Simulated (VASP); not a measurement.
# AuSBr (P2_1/m) in VASP: single point with PBE

Aim: the single point of AuSBr with PBE.

Program: VASP 6.6.1. These are calculated values, not measurements. Logs are shortened: lines on timing, memory, paths and dates and some standing lists are left out, and cuts for length are marked.

**1. The crystal as given**

Symmetry: P2_1/m, No. 11, monoclinic system. Conventional cell: a = 6.048 Å, b = 4.145 Å, c = 8.465 Å, α = 90.00°, β = 91.33°, γ = 90.00°. Au (site symmetry m) has 1 S at 2.26 Å and 1 Br at 2.37 Å as nearest neighbours. Br (site symmetry m) has 1 Au at 2.37 Å as nearest neighbours. S (site symmetry m) is surrounded by 1 Au at 2.26 Å.

The cell was built by a generator and needn't be a form met in nature.

**2. Single point, PBE**

File INCAR:

```
ALGO = Fast
EDIFF = 1E-6
ENCUT = 520
GGA = PE
ISIF = 2
ISMEAR = 1
LASPH = True
LCHARG = True
LELF = True
LREAL = False
LVHAR = True
LWAVE = False
NBANDS = 33
NELM = 60
PREC = Accurate
SIGMA = 0.0253
```

File KPOINTS:

```
k-points
0
Gamma
  4 6 3
```

File POSCAR:

```
AuSBr
1.0
    6.0478700000      0.0000000000      0.0000000000
    0.0000000000      4.1451690000      0.0000000000
   -0.1964830000      0.0000000000      8.4627950000
Au Br S
2 2 2
Direct
    0.0490000000      0.2500000000      0.2020000000
    0.9510000000      0.7500000000      0.7980000000
    0.7370000000      0.2500000000      0.0270000000
    0.2630000000      0.7500000000      0.9730000000
    0.3510000000      0.2500000000      0.3640000000
    0.6490000000      0.7500000000      0.6360000000
```

Potentials or basis: VASP PAW PBE potentials, release 64 (Au, Br, S).

Run with:

```
$ cat potpaw_PBE.64/Au/POTCAR potpaw_PBE.64/Br/POTCAR potpaw_PBE.64/S/POTCAR > POTCAR
$ mpirun -np 1 vasp_std > vasp.out
```

OUTCAR:

```text
EDIFF = 1E-6
   ENCUT = 520
   GGA = PE
   ISIF = 2
   ISMEAR = 1
   LASPH = True
   LREAL = False
   NELM = 60
   PREC = Accurate

 ion  position               nearest neighbor table
   1  0.049  0.250  0.202-   5 2.26   3 2.37   4 3.14   4 3.14
   2  0.951  0.750  0.798-   6 2.26   4 2.37   3 3.14   3 3.14
   3  0.737  0.250  0.027-   1 2.37   2 3.14   2 3.14
   4  0.263  0.750  0.973-   2 2.37   1 3.14   1 3.14
   5  0.351  0.250  0.364-   1 2.26
   6  0.649  0.750  0.636-   2 2.26

  LATTYP: Found a simple monoclinic cell.
 ALAT       =     6.0478700000
 B/A-ratio  =     0.6853932045
 C/A-ratio  =     1.3996788278
 COS(beta)  =    -0.0232110154

  Lattice vectors:

 A1 = (   6.0478700000,   0.0000000000,   0.0000000000)
 A2 = (   0.0000000000,   4.1451690000,   0.0000000000)
 A3 = (  -0.1964830000,   0.0000000000,   8.4627950000)

Analysis of symmetry for initial positions (statically):
=====================================================================
 Subroutine PRICEL returns:
 Original cell was already a primitive cell.

 Routine SETGRP: Setting up the symmetry group for a
 simple monoclinic supercell.

 Subroutine GETGRP returns: Found  4 space group operations
 (whereof  2 operations were pure point group operations)
 out of a pool of  4 trial point group operations.

The static configuration has the point symmetry S_2 .
 The point group associated with its full space group is C_2h.

Analysis of symmetry for dynamics (positions and initial velocities):
=====================================================================
 Subroutine PRICEL returns:
 Original cell was already a primitive cell.

 Routine SETGRP: Setting up the symmetry group for a
 simple monoclinic supercell.

 Subroutine GETGRP returns: Found  4 space group operations
 (whereof  2 operations were pure point group operations)
 out of a pool of  4 trial point group operations.

The dynamic configuration has the point symmetry S_2 .
 The point group associated with its full space group is C_2h.

 Subroutine INISYM returns: Found  4 space group operations
 (whereof  2 operations are pure point group operations),
 and found     1 'primitive' translations

----------------------------------------------------------------------------------------

                                     Primitive cell

  volume of cell :     212.1576

  direct lattice vectors                    reciprocal lattice vectors
     6.047870000  0.000000000  0.000000000     0.165347469  0.000000000  0.003838917
     0.000000000  4.145169000  0.000000000     0.000000000  0.241244687  0.000000000
    -0.196483000  0.000000000  8.462795000     0.000000000  0.000000000  0.118164271

  length of vectors
     6.047870000  4.145169000  8.465075592     0.165392028  0.241244687  0.118164271

  position of ions in fractional coordinates (direct lattice)
     0.049000000  0.250000000  0.202000000
     0.951000000  0.750000000  0.798000000
     0.737000000  0.250000000  0.027000000
     0.263000000  0.750000000  0.973000000
     0.351000000  0.250000000  0.364000000
     0.649000000  0.750000000  0.636000000

  ion indices of the primitive-cell ions
   primitive index   ion index
                 1           1
                 2           2
                 3           3
                 4           4
                 5           5
                 6           6

----------------------------------------------------------------------------------------

 KPOINTS: k-points

Automatic generation of k-mesh.
 Grid dimensions read from file:
 generate k-points for:    4    6    3

 Generating k-lattice:

  Cartesian coordinates                     Fractional coordinates (reciprocal lattice)
     0.041336867  0.000000000  0.000959729     0.250000000  0.000000000 -0.000000000
     0.000000000  0.040207448  0.000000000     0.000000000  0.166666667  0.000000000
     0.000000000  0.000000000  0.039388090     0.000000000  0.000000000  0.333333333

  Length of vectors
     0.041348007  0.040207448  0.039388090

  Shift w.r.t. Gamma in fractional coordinates (k-lattice)
     0.000000000  0.000000000  0.000000000

 Subroutine IBZKPT returns following result:
 ===========================================

 Found     28 irreducible k-points:

 Following reciprocal coordinates:
            Coordinates               Weight
  0.000000  0.000000  0.000000      1.000000
  0.250000  0.000000  0.000000      2.000000
  0.500000  0.000000  0.000000      1.000000
  0.000000  0.166667  0.000000      2.000000
  0.250000  0.166667  0.000000      4.000000
  0.500000  0.166667  0.000000      2.000000
[... 16 lines left out ...]
  0.500000  0.333333  0.333333      4.000000
 -0.250000  0.333333  0.333333      4.000000
 [... further k-points ...]
   k-points           NKPTS =     28   k-points in BZ     NKDIM =     28   number of bands    NBANDS=     33
   number of dos      NEDOS =    301   number of ions     NIONS =      6
   total plane-waves  NPLWV =  98304
   dimension x,y,z NGX =    48 NGY =   32 NGZ =   64
   dimension x,y,z NGXF=    96 NGYF=   64 NGZF=  128
   ions per type =               2   2   2
   NGX,Y,Z   is equivalent  to a cutoff of  13.19, 12.83, 12.57 a.u.
   NGXF,Y,Z  is equivalent  to a cutoff of  26.39, 25.67, 25.14 a.u.
 SYSTEM =  unknown system
   PREC   = accura    normal or accurate (medium, high low for compatibility)
   ISTART =      0    job   : 0-new  1-cont  2-samecut
   ICHARG =      2    charge: 1-file 2-atom 10-const
   ISPIN  =      1    spin polarized calculation?
   LNONCOLLINEAR =      F non collinear calculations
   LSORBIT =      F    spin-orbit coupling
   LASPH  =      T    aspherical Exc in radial PAW
   ENCUT  =  520.0 eV  38.22 Ry    6.18 a.u.  11.25  7.71 15.74*2*pi/ulx,y,z
   NELM   =     60;   NELMIN=  2; NELMDL= -5     # of ELM steps
   EDIFF  = 0.1E-05   stopping-criterion for ELM
   LREAL  =      F    real-space projection
   EDIFFG = 0.1E-04   stopping-criterion for IOM
   NSW    =      0    number of steps for IOM
   IBRION =     -1    ionic relax: 0-MD 1-quasi-New 2-CG
   NFREE  =      0    steps in history (QN), initial steepest desc. (CG)
   ISIF   =      2    stress and relaxation
   ISYM   =      2    0-nonsym 1-usesym 2-fastsym
   POTIM  = 0.5000    time-step for ionic-motion
   TEBEG  =    0.0;   TEEND  =   0.0 temperature during run
   PSTRESS=    0.0 pullay stress
   NELECT =      48.0000    total number of electrons
   NUPDOWN=      -1.0000    fix difference up-down
   EMIN   =  10.00;   EMAX   =-10.00  energy-range for DOS
   EFERMI =   0.00;   METHOD = LEGACY
   ISMEAR =     1;   SIGMA  =   0.03  broadening in eV -4-tet -1-fermi 0-gaus
   EFERMI_NEDOS =   21; number of points for ismear=-14 and -15
   IALGO  =     68    algorithm
   IMIX   =      4    mixing-type and parameters
     AMIX     =   0.40;   BMIX     =  1.00
     AMIX_MAG =   1.60;   BMIX_MAG =  1.00
  volume/ion in A,a.u.               =      35.36       238.62
  Fermi-wavevector in a.u.,A,eV,Ry     =   0.997552  1.885101 13.539306  0.995111
  Thomas-Fermi vector in A             =   2.129716
   LORBIT       =      0    0 simple, 1 ext, 2 COOP (PROOUT), +10 PAW based schemes
   GGA     = PE    functional components
   LHFCALC =     F    Hartree Fock is set to
   AEXX    =    0.0000 exact exchange contribution
   IVDW    =     0    specifies the selected vdW correction
   LEPSILON=     F    determine dielectric tensor
   LRPA    =     F    only Hartree local field effects (RPA)
 non-spin polarized calculation
 RMM-DIIS sequential band-by-band and
 Methfessel and Paxton  Order N= 1 SIGMA  =   0.03
  energy-cutoff  :      520.00
  volume of cell :      212.16
 maximum number of plane-waves:      5738
 NGX is ok and might be reduce to    48
   NGX = 23   NGY = 15   NGZ = 31

 number of electron      48.0000004 magnetization

 Free energy of the ion-electron system (eV)
  ---------------------------------------------------
  ext. energy  EPLUGINS =         0.00000000
  ---------------------------------------------------
  free energy    TOTEN  =       -14.40334024 eV

  energy without entropy =      -14.40277800  energy(sigma->0) =      -14.40315283

 E-fermi :  -0.0793     XC(G=0):  -7.6265

 val. band max:       -0.0840934044   @ k =   0.2500   0.1667   0.0000
 cond. band min:      -0.0753282455   @ k =   0.5000   0.1667   0.3333
 fundamental gap:      0.0087651589
 Fermi energy:        -0.0793167602

 k-point     1 :       0.0000    0.0000    0.0000
  band No.  band energies     occupation
      1     -14.8237      2.00000
      2     -14.3425      2.00000
      3     -11.7060      2.00000
      4     -11.4941      2.00000
      5      -5.5076      2.00000
      6      -4.8776      2.00000
[... 25 lines left out ...]
     32       8.1625      0.00000
     33       8.4047      0.00000

 k-point     2 :       0.2500    0.0000    0.0000
  band No.  band energies     occupation
      1     -14.7541      2.00000
      2     -14.4134      2.00000
      3     -11.7279      2.00000
      4     -11.4880      2.00000
      5      -5.2822      2.00000
      6      -5.1844      2.00000
[... 25 lines left out ...]
     32       8.1370      0.00000
     33       8.2710      0.00000

 k-point     3 :       0.5000    0.0000    0.0000
  band No.  band energies     occupation
      1     -14.5851      2.00000
      2     -14.5836      2.00000
      3     -11.7567      2.00000
      4     -11.4735      2.00000
      5      -5.4404      2.00000
      6      -4.9958      2.00000
[... 25 lines left out ...]
     32       7.9319      0.00000
     33       7.9988      0.00000

 k-point     4 :       0.0000    0.1667    0.0000
  band No.  band energies     occupation
      1     -14.7746      2.00000
      2     -14.3550      2.00000
      3     -11.6694      2.00000
      4     -11.4841      2.00000
      5      -5.4558      2.00000
      6      -4.9023      2.00000
[... 25 lines left out ...]
     32       7.2094      0.00000
     33       8.6228      0.00000

 k-point     5 :       0.2500    0.1667    0.0000
  band No.  band energies     occupation
      1     -14.7124      2.00000
      2     -14.4152      2.00000
      3     -11.6900      2.00000
      4     -11.4803      2.00000
      5      -5.2609      2.00000
      6      -5.1686      2.00000
[... 604 lines left out ...]
 k-point    22 :       0.2500    0.3333    0.3333
  band No.  band energies     occupation
      1     -14.6102      2.00000
      2     -14.4363      2.00000
      3     -11.6156      2.00000
      4     -11.4615      2.00000
      5      -5.2842      2.00000
      6      -5.0614      2.00000
[... 25 lines left out ...]
     32       6.7620      0.00000
     33       8.3171      0.00000

 k-point    23 :       0.5000    0.3333    0.3333
  band No.  band energies     occupation
      1     -14.5191      2.00000
      2     -14.5186      2.00000
      3     -11.6060      2.00000
      4     -11.4909      2.00000
      5      -5.2608      2.00000
      6      -5.1439      2.00000
[... 25 lines left out ...]
     32       7.1153      0.00000
     33       8.3767      0.00000

 k-point    24 :      -0.2500    0.3333    0.3333
  band No.  band energies     occupation
      1     -14.6105      2.00000
      2     -14.4361      2.00000
      3     -11.5963      2.00000
      4     -11.4814      2.00000
      5      -5.3084      2.00000
      6      -5.0513      2.00000
[... 25 lines left out ...]
     32       6.8605      0.00000
     33       8.1210      0.00000

 [... further k-points ...]
[... 5 lines left out ...]
  --------------------------------------------------------------------------------------
  -------------------------------------------------------------------------------------
  Total       -1.0714374     -0.0586735     -1.4359918      0.0000000      0.0000000     -1.2423789
  in kB       -8.0913104     -0.4430923    -10.8443623      0.0000000      0.0000000     -9.3822317
  external PRESSURE =      -6.4595883 kB  Pullay stress =       0.0000000 kB

 VOLUME and BASIS-vectors are now :
 -----------------------------------------------------------------------------
  energy-cutoff  :      520.00
  volume of cell :      212.16
      direct lattice vectors                 reciprocal lattice vectors
     6.047870000  0.000000000  0.000000000     0.165347469  0.000000000  0.003838917
     0.000000000  4.145169000  0.000000000     0.000000000  0.241244687  0.000000000
    -0.196483000  0.000000000  8.462795000     0.000000000  0.000000000  0.118164271

 POSITION                                       TOTAL-FORCE (eV/Angst)
 -----------------------------------------------------------------------------------
      0.25666      1.03629      1.70948         1.252724     -0.000000      1.126410
      5.59473      3.10888      6.75331        -1.252724      0.000000     -1.126410
      4.45198      1.03629      0.22850        -0.539590      0.000000      0.044888
      1.39941      3.10888      8.23430         0.539590      0.000000     -0.044888
      2.05128      1.03629      3.08046        -0.505735     -0.000000     -0.477402
      3.80010      3.10888      5.38234         0.505735      0.000000      0.477402
 -----------------------------------------------------------------------------------
    total drift:                                0.000000      0.000000     -0.000000

  FREE ENERGIE OF THE ION-ELECTRON SYSTEM (eV)
  ---------------------------------------------------
  free  energy   TOTEN  =       -14.4033402364 eV

  energy  without entropy=      -14.4027780042  energy(sigma->0) =      -14.40315283
```

Run time: 2.9 min. Hardware: 1 thread of Intel Xeon Platinum 8488C (Sapphire Rapids), shared host; peak memory 0.41 GiB.

What came out:

```yaml
Free_energy: -14.4033 eV
Pressure: -0.6 GPa
Largest_force: 1.685 eV/Å
Band_gap_on_the_k_mesh: none (metal or under the smearing width)
```

Forces on the atoms (eV/Å):
```
Au   1.253  0.000  1.126
Au  -1.253  0.000 -1.126
Br  -0.540  0.000  0.045
Br   0.540  0.000 -0.045
S   -0.506  0.000 -0.477
S    0.506  0.000  0.477
```

Caveat: forces of over 1 eV/Å show positions far from the minimum, so gaps and moduli don't describe the material at rest.
